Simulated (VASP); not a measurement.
# CuPt (Fd-3m) in VASP: further runs

Runs on CuPt. Level: r2SCAN. Tasks: single point, relaxation of cell and atoms.

All numbers are computed with VASP 6.6.1; they aren't measurements. Logs are shortened: lines on timing, memory, paths and dates and some standing lists are left out, and cuts for length are marked.

## 1. The cell of the first run

It takes space group Fd-3m (No. 227, cubic). Conventional cell: a = 7.597 Å, b = 7.597 Å, c = 7.597 Å, α = 90.00°, β = 90.00°, γ = 90.00°. Cu (site symmetry -3m) has 6 Cu at 2.69 Å and 6 Pt at 2.69 Å within 3.5 Å. Within 3.5 Å of Pt (site symmetry -3m) lie 6 Cu at 2.69 Å and 6 Pt at 2.69 Å.

## 2. Single point, r2SCAN

The input, POSCAR:

```
CuPt
1.0
    0.0000000000      3.7985535702      3.7985535702
    3.7985535702      0.0000000000      3.7985535702
    3.7985535702      3.7985535702      0.0000000000
Cu Pt
4 4
Direct
    0.0000000000      0.0000000000      0.0000000000
    0.5000000000      0.0000000000      0.0000000000
    0.5000000000      0.0000000000      0.5000000000
    0.5000000000      0.5000000000      0.0000000000
    0.0000000000      0.0000000000      0.5000000000
    0.0000000000      0.5000000000      0.0000000000
    0.0000000000      0.5000000000      0.5000000000
    0.5000000000      0.5000000000      0.5000000000
```

The input, INCAR.step1:

```
  PREC = Accurate
  ENCUT = 520
  ISMEAR = -1
  SIGMA = 0.1
  LREAL = F
  LASPH = T
  NELM = 100
  NBANDS = 52
  GGA = PE
  ALGO = Normal
  EDIFF = 1E-4
  LWAVE = T
  LCHARG = F
```

The input, INCAR.step2:

```
  PREC = Accurate
  ENCUT = 520
  EDIFF = 1E-7
  ISMEAR = -1
  SIGMA = 0.1
  LREAL = F
  LASPH = T
  NELM = 100
  ALGO = Normal
  ISIF = 2
  LWAVE = F
  LCHARG = F
  METAGGA = R2SCAN
  LMIXTAU = T
  NBANDS = 52
  ISTART = 1
```

The input, KPOINTS:

```
regular mesh
0
Gamma
  5 5 5
```

Potentials or basis: VASP PAW PBE potentials, release 64 (Cu, Pt).

On the command line:

```bash
> cat potpaw_PBE.64/Cu/POTCAR potpaw_PBE.64/Pt/POTCAR > POTCAR
> cp INCAR.step1 INCAR
> mpirun -np 1 vasp_std > vasp.out
> cp INCAR.step2 INCAR
> mpirun -np 1 vasp_std > vasp.out
```

OUTCAR:

```text
PREC = Accurate
   ENCUT = 520
   EDIFF = 1E-7
   ISMEAR = -1
   LREAL = F
   LASPH = T
   NELM = 100
   ISIF = 2
   METAGGA = R2SCAN
   ISTART = 1

 ion  position               nearest neighbor table
   1  0.000  0.000  0.000-   2 2.69   5 2.69   6 2.69   3 2.69   5 2.69   7 2.69   4 2.69   6 2.69
                             7 2.69   2 2.69   3 2.69   4 2.69
   2  0.500  0.000  0.000-   1 2.69   3 2.69   4 2.69   3 2.69   5 2.69   8 2.69   4 2.69   6 2.69
                             8 2.69   1 2.69   5 2.69   6 2.69
   3  0.500  0.000  0.500-   2 2.69   5 2.69   8 2.69   1 2.69   2 2.69   4 2.69   4 2.69   7 2.69
                             8 2.69   1 2.69   5 2.69   7 2.69
   4  0.500  0.500  0.000-   2 2.69   6 2.69   8 2.69   3 2.69   7 2.69   8 2.69   1 2.69   2 2.69
                             3 2.69   1 2.69   6 2.69   7 2.69
   5  0.000  0.000  0.500-   1 2.69   3 2.69   7 2.69   1 2.69   2 2.69   6 2.69   6 2.69   7 2.69
                             8 2.69   2 2.69   3 2.69   8 2.69
   6  0.000  0.500  0.000-   1 2.69   4 2.69   7 2.69   5 2.69   7 2.69   8 2.69   1 2.69   2 2.69
                             5 2.69   2 2.69   4 2.69   8 2.69
   7  0.000  0.500  0.500-   5 2.69   6 2.69   8 2.69   1 2.69   4 2.69   6 2.69   1 2.69   3 2.69
                             5 2.69   3 2.69   4 2.69   8 2.69
   8  0.500  0.500  0.500-   3 2.69   4 2.69   7 2.69   2 2.69   4 2.69   6 2.69   2 2.69   3 2.69
                             5 2.69   5 2.69   6 2.69   7 2.69

  LATTYP: Found a face centered cubic cell.
 ALAT       =     7.5971071404

  Lattice vectors:

 A1 = (   0.0000000000,   3.7985535702,   3.7985535702)
 A2 = (   3.7985535702,   0.0000000000,   3.7985535702)
 A3 = (   3.7985535702,   3.7985535702,   0.0000000000)

Analysis of symmetry for initial positions (statically):
=====================================================================
 Subroutine PRICEL returns:
 Original cell was already a primitive cell.

 Routine SETGRP: Setting up the symmetry group for a
 face centered cubic supercell.

 Subroutine GETGRP returns: Found 48 space group operations
 (whereof 12 operations were pure point group operations)
 out of a pool of 48 trial point group operations.

The static configuration has the point symmetry D_3d.
 The point group associated with its full space group is O_h .

Analysis of symmetry for dynamics (positions and initial velocities):
=====================================================================
 Subroutine PRICEL returns:
 Original cell was already a primitive cell.

 Routine SETGRP: Setting up the symmetry group for a
 face centered cubic supercell.

[... 109 lines left out ...]
   ISYM   =      2    0-nonsym 1-usesym 2-fastsym
   POTIM  = 0.5000    time-step for ionic-motion
   TEBEG  =    0.0;   TEEND  =   0.0 temperature during run
   PSTRESS=    0.0 pullay stress
   NELECT =      84.0000    total number of electrons
   NUPDOWN=      -1.0000    fix difference up-down
   EMIN   =  10.00;   EMAX   =-10.00  energy-range for DOS
   EFERMI =   0.00;   METHOD = LEGACY
   ISMEAR =    -1;   SIGMA  =   0.10  broadening in eV -4-tet -1-fermi 0-gaus
   EFERMI_NEDOS =   21; number of points for ismear=-14 and -15
   IALGO  =     38    algorithm
   IMIX   =      4    mixing-type and parameters
     AMIX     =   0.40;   BMIX     =  1.00
     AMIX_MAG =   1.60;   BMIX_MAG =  1.00
  volume/ion in A,a.u.               =      13.70        92.47
  Fermi-wavevector in a.u.,A,eV,Ry     =   1.498096  2.830991 30.535445  2.244292
  Thomas-Fermi vector in A             =   2.609899
   LORBIT       =      0    0 simple, 1 ext, 2 COOP (PROOUT), +10 PAW based schemes
   METAGGA = R2SCAN    functional components
   LHFCALC =     F    Hartree Fock is set to
   AEXX    =    0.0000 exact exchange contribution
   IVDW    =     0    specifies the selected vdW correction
   LEPSILON=     F    determine dielectric tensor
   LRPA    =     F    only Hartree local field effects (RPA)
 non-spin polarized calculation
  energy-cutoff  :      520.00
  volume of cell :      109.62
 maximum number of plane-waves:      2964
   NGX = 19   NGY = 19   NGZ = 19

 number of electron      84.0000045 magnetization

 Free energy of the ion-electron system (eV)
  ---------------------------------------------------
  ext. energy  EPLUGINS =         0.00000000
  ---------------------------------------------------
  free energy    TOTEN  =      -250.55168831 eV

  energy without entropy =     -250.31149351  energy(sigma->0) =     -250.43159091

 E-fermi :   9.0723     XC(G=0): -14.0464

 val. band max:        9.0336102935   @ k =  -0.4000   0.2000   0.0000
 cond. band min:       9.0840616072   @ k =  -0.4000   0.2000   0.0000
 fundamental gap:      0.0504513137
 Fermi energy:         9.0722894393

 k-point     1 :       0.0000    0.0000    0.0000
  band No.  band energies     occupation
      1      -0.9157      2.00000
      2       1.4745      2.00000
      3       2.4942      2.00000
      4       2.4942      2.00000
      5       2.4942      2.00000
      6       2.9306      2.00000
[... 539 lines left out ...]
     51      17.2551      0.00000
     52      18.2049      0.00000

------------------------ aborting loop because EDIFF is reached ----------------------------------------

  FORCE on cell =-STRESS in cart. coord.  units (eV):
  Direction    XX          YY          ZZ          XY          YZ          ZX
  --------------------------------------------------------------------------------------
  -------------------------------------------------------------------------------------
  Total        0.4126205      0.4126205      0.4126205     -0.0000000      0.0000000     -0.0000000
  in kB        6.0308229      6.0308229      6.0308229     -0.0000000      0.0000000     -0.0000000
  external PRESSURE =       6.0308229 kB  Pullay stress =       0.0000000 kB

 VOLUME and BASIS-vectors are now :
 -----------------------------------------------------------------------------
  energy-cutoff  :      520.00
  volume of cell :      109.62
      direct lattice vectors                 reciprocal lattice vectors
     0.000000000  3.798553570  3.798553570    -0.131629051  0.131629051  0.131629051
     3.798553570  0.000000000  3.798553570     0.131629051 -0.131629051  0.131629051
     3.798553570  3.798553570  0.000000000     0.131629051  0.131629051 -0.131629051

 POSITION                                       TOTAL-FORCE (eV/Angst)
 -----------------------------------------------------------------------------------
      0.00000      0.00000      0.00000        -0.000000      0.000000     -0.000000
      0.00000      1.89928      1.89928        -0.000000     -0.000000      0.000000
      1.89928      3.79855      1.89928         0.000000      0.000000      0.000000
      1.89928      1.89928      3.79855        -0.000000      0.000000     -0.000000
      1.89928      1.89928      0.00000         0.000000     -0.000000     -0.000000
      1.89928      0.00000      1.89928         0.000000      0.000000     -0.000000
      3.79855      1.89928      1.89928         0.000000      0.000000     -0.000000
      3.79855      3.79855      3.79855         0.000000     -0.000000      0.000000
 -----------------------------------------------------------------------------------
    total drift:                                0.000000     -0.000000      0.000000

  FREE ENERGIE OF THE ION-ELECTRON SYSTEM (eV)
  ---------------------------------------------------
  free  energy   TOTEN  =      -250.5516883100 eV

  energy  without entropy=     -250.3114935108  energy(sigma->0) =     -250.43159091
```

It took 2.5 min on 1 thread of Intel Xeon 6975P-C (Granite Rapids), shared host; peak memory 0.27 GiB.

Results:

```yaml
Free_energy: -250.5517 eV
Pressure: 0.6 GPa
Band_gap_on_the_k_mesh: zero (band 42 reaches 9.87 eV, above the bottom of band 43 at 9.08 eV)
```

Caveat: the PAW data sets were made with another functional, which shifts forces and pressure a little; spin-orbit coupling is left out, which moves the levels of the heavy elements.

## 3. Relaxation of cell and atoms, r2SCAN

POSCAR is that of step 2.

The input, INCAR.step1:

```
PREC = Accurate
ENCUT = 600
ISMEAR = -1
SIGMA = 0.1
LREAL = F
LASPH = T
NELM = 100
GGA = PE
ALGO = Normal
EDIFF = 1E-4
LWAVE = T
LCHARG = F
```

The input, INCAR.step2:

```
PREC = Accurate
ENCUT = 600
EDIFF = 1E-6
ISMEAR = -1
SIGMA = 0.1
LREAL = F
LASPH = T
NELM = 100
ALGO = Normal
ISIF = 3
LWAVE = F
LCHARG = F
METAGGA = R2SCAN
LMIXTAU = T
IBRION = 2
NSW = 60
EDIFFG = -0.01
ISTART = 1
```

The input, KPOINTS:

```
Automatic mesh
0
Gamma
  5 5 5
```

Potentials or basis: VASP PAW PBE potentials, release 64 (Cu, Pt).

On the command line:

```bash
> cat potpaw_PBE.64/Cu/POTCAR potpaw_PBE.64/Pt/POTCAR > POTCAR
> cp INCAR.step1 INCAR
> mpirun -np 1 vasp_std > vasp.out
> cp INCAR.step2 INCAR
> mpirun -np 1 vasp_std > vasp.out
```

OUTCAR:

```text
PREC = Accurate
   ENCUT = 600
   EDIFF = 1E-6
   ISMEAR = -1
   LREAL = F
   LASPH = T
   NELM = 100
   ISIF = 3
   METAGGA = R2SCAN
   IBRION = 2
   NSW = 60
   EDIFFG = -0.01
   ISTART = 1

 ion  position               nearest neighbor table
   1  0.000  0.000  0.000-   2 2.69   5 2.69   6 2.69   3 2.69   5 2.69   7 2.69   4 2.69   6 2.69
                             7 2.69   2 2.69   3 2.69   4 2.69
   2  0.500  0.000  0.000-   1 2.69   3 2.69   4 2.69   3 2.69   5 2.69   8 2.69   4 2.69   6 2.69
                             8 2.69   1 2.69   5 2.69   6 2.69
   3  0.500  0.000  0.500-   2 2.69   5 2.69   8 2.69   1 2.69   2 2.69   4 2.69   4 2.69   7 2.69
                             8 2.69   1 2.69   5 2.69   7 2.69
   4  0.500  0.500  0.000-   2 2.69   6 2.69   8 2.69   3 2.69   7 2.69   8 2.69   1 2.69   2 2.69
                             3 2.69   1 2.69   6 2.69   7 2.69
   5  0.000  0.000  0.500-   1 2.69   3 2.69   7 2.69   1 2.69   2 2.69   6 2.69   6 2.69   7 2.69
                             8 2.69   2 2.69   3 2.69   8 2.69
   6  0.000  0.500  0.000-   1 2.69   4 2.69   7 2.69   5 2.69   7 2.69   8 2.69   1 2.69   2 2.69
                             5 2.69   2 2.69   4 2.69   8 2.69
   7  0.000  0.500  0.500-   5 2.69   6 2.69   8 2.69   1 2.69   4 2.69   6 2.69   1 2.69   3 2.69
                             5 2.69   3 2.69   4 2.69   8 2.69
   8  0.500  0.500  0.500-   3 2.69   4 2.69   7 2.69   2 2.69   4 2.69   6 2.69   2 2.69   3 2.69
                             5 2.69   5 2.69   6 2.69   7 2.69

  LATTYP: Found a face centered cubic cell.
 ALAT       =     7.5971071404

[... 175 lines left out ...]
  ---------------------------------------------------
  ext. energy  EPLUGINS =         0.00000000
  ---------------------------------------------------
  free energy    TOTEN  =      -250.55007689 eV

  energy without entropy =     -250.30989496  energy(sigma->0) =     -250.42998592

------------------------ aborting loop because EDIFF is reached ----------------------------------------

  FORCE on cell =-STRESS in cart. coord.  units (eV):
  Direction    XX          YY          ZZ          XY          YZ          ZX
  --------------------------------------------------------------------------------------
  -------------------------------------------------------------------------------------
  Total        0.4654196      0.4654196      0.4654196     -0.0000000     -0.0000000      0.0000000
  in kB        6.8025302      6.8025302      6.8025302     -0.0000000     -0.0000000      0.0000000
  external PRESSURE =       6.8025302 kB  Pullay stress =       0.0000000 kB
[... 71 lines left out ...]
--------------------------------------- Ionic step        3  -------------------------------------------

 number of electron      83.9999979 magnetization

 Free energy of the ion-electron system (eV)
  ---------------------------------------------------
  ext. energy  EPLUGINS =         0.00000000
  ---------------------------------------------------
  free energy    TOTEN  =      -250.55082038 eV

  energy without entropy =     -250.31027189  energy(sigma->0) =     -250.43054614

 E-fermi :   9.0220     XC(G=0): -14.0241

 val. band max:        8.9827989325   @ k =  -0.4000   0.2000   0.0000
 cond. band min:       9.0343914700   @ k =  -0.4000   0.2000   0.0000
 fundamental gap:      0.0515925375
 Fermi energy:         9.0220052267

 k-point     1 :       0.0000    0.0000    0.0000
  band No.  band energies     occupation
      1      -0.9337      2.00000
      2       1.4582      2.00000
      3       2.4732      2.00000
      4       2.4732      2.00000
      5       2.4732      2.00000
      6       2.9084      2.00000
[... 554 lines left out ...]
  FREE ENERGIE OF THE ION-ELECTRON SYSTEM (eV)
  ---------------------------------------------------
  free  energy   TOTEN  =      -250.5508203822 eV

  energy  without entropy=     -250.3102718945  energy(sigma->0) =     -250.43054614

 reached required accuracy - stopping structural energy minimisation
```

OUTCAR.step1:

```text
PREC = Accurate
   ENCUT = 600
   ISMEAR = -1
   LREAL = F
   LASPH = T
[... 766 lines left out ...]
      1.89928      1.89928      0.00000        -0.000000     -0.000000      0.000000
      1.89928      0.00000      1.89928        -0.000000     -0.000000      0.000000
      3.79855      1.89928      1.89928         0.000000     -0.000000      0.000000
      3.79855      3.79855      3.79855        -0.000000      0.000000      0.000000
 -----------------------------------------------------------------------------------
    total drift:                                0.000000      0.000000      0.000000

  FREE ENERGIE OF THE ION-ELECTRON SYSTEM (eV)
  ---------------------------------------------------
  free  energy   TOTEN  =       -40.3757086451 eV

  energy  without entropy=      -40.1291893742  energy(sigma->0) =      -40.25244901
```

Run time: 7.4 min. Hardware: 1 thread of Intel Xeon 6975P-C (Granite Rapids), shared host; peak memory 0.38 GiB.

Results:

```
Free energy                            : -250.5508 eV
Relaxed volume                         : 13.75 Å³/atom
Relaxed cell                           : a = 5.378 Å, b = 5.378 Å, c = 5.378 Å, α = 60.00°, β = 60.00°, γ = 60.00°
Space group after relaxing (to 0.05 Å) : Fd-3m (No. 227)
Energy gained by relaxing              : 0.1 meV/atom
Ionic steps                            : 3
Pressure after relaxing                : 0.0 GPa
Band gap on the k mesh                 : zero (band 42 reaches 9.81 eV, above the bottom of band 43 at 9.03 eV)
```

Step by step:
```
step  energy change (eV)  largest force (eV/Å)  pressure (GPa)  volume (Å³)
   1              0.0000                0.0000            0.68       109.62
   2              0.0013                0.0000           -1.11       110.54
   3             -0.0007                0.0000            0.00       109.97
```

Final structure:
```
CELL_PARAMETERS angstrom
0.00000 3.80257 3.80257
3.80257 0.00000 3.80257
3.80257 3.80257 0.00000
ATOMIC_POSITIONS crystal
Cu 0.00000 0.00000 0.00000
Cu 0.50000 0.00000 0.00000
Cu 0.50000 0.00000 0.50000
Cu 0.50000 0.50000 0.00000
Pt 0.00000 0.00000 0.50000
Pt 0.00000 0.50000 0.00000
Pt 0.00000 0.50000 0.50000
Pt 0.50000 0.50000 0.50000
```

Levels at points of the mesh, in eV from the Fermi level:
```csv
k point,band 40,band 41,band 42,band 43,band 44,band 45
"(0.00, 0.00, 0.00)",-0.35,-0.35,-0.35,0.81,0.81,0.81
```

Caveat: the PAW data sets were made with another functional, which shifts forces and pressure a little; spin-orbit coupling is left out, which moves the levels of the heavy elements.
